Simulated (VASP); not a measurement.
HfBe2:

```
CELL_PARAMETERS angstrom
3.45000 0.00000 0.00000
-1.72500 2.98779 0.00000
0.00000 0.00000 3.79500
ATOMIC_POSITIONS crystal
Hf 0.00000 0.00000 0.00000
Be 0.33333 0.66667 0.50000
Be 0.66667 0.33333 0.50000
```

| Item | Value |
| --- | --- |
| Program | VASP 6.6.1 |
| Task | relaxation of cell and atoms |
| Functional | PBEsol |
| Potentials or basis | VASP PAW PBE potentials, release 64 (Hf_pv, Be) |
| Cutoff | 600 eV |
| k mesh | 7 × 7 × 6 |
| Occupations | fermi-dirac, width 0.05 eV |
| Spin | no spin polarisation |

At the start: pressure -1.4 GPa; volume 13.04 Å³/atom.

**Question.** How do energy, volume and symmetry change on relaxing?

**Answer.** Over 14 steps the energy falls by 111.9 meV/atom and the volume is 12.83 Å³/atom (-1.6 %); space group P6/mmm (No. 191, to 0.1 Å) before and after.

The path:
```
step  energy change (eV)  largest force (eV/Å)  pressure (GPa)  volume (Å³)
   1              0.0000                0.0000           -1.37        39.12
   2             -0.0703                0.0000            0.70        38.46
   3             -0.1044                0.0000            3.15        37.79
   4             -0.1927                0.0000            8.73        36.32
   5              0.2709                0.0000           27.06        32.80
   6             -0.2017                0.0000           10.98        35.83
   7             -0.2420                0.0000            9.65        36.10
   8             -0.3004                0.0000            6.42        36.86
   9             -0.3172                0.0000            4.67        37.28
  10             -0.3334                0.0000           -0.09        38.53
  11             -0.3341                0.0000            0.62        38.33
  12             -0.3341                0.0000            0.74        38.30
  13             -0.3348                0.0000            0.58        38.35
  14             -0.3357                0.0000            0.11        38.49
```

Final structure:
```xyz
3
Lattice="3.7763 0.0000 0.0000 -1.8881 3.2703 0.0000 0.0000 0.0000 3.1168" Properties=species:S:1:pos:R:3 pbc="T T T"
Hf    0.0000    0.0000    0.0000
Be    0.0000    2.1802    1.5584
Be    1.8881    1.0901    1.5584
```

Caveat: a cell axis changed by over 15 % at a fixed basis, so the end point is rough; the PAW data sets were made with another functional, which shifts forces and pressure a little.

Timing: the PBEsol cell relaxation behind this (3 atoms in its input) needed 4.1 min (wall time) on one MPI rank of Intel Xeon 8259CL. The command was `mpirun -np 1 vasp_std > vasp.out`. The host was shared with other jobs, which can slow a run.
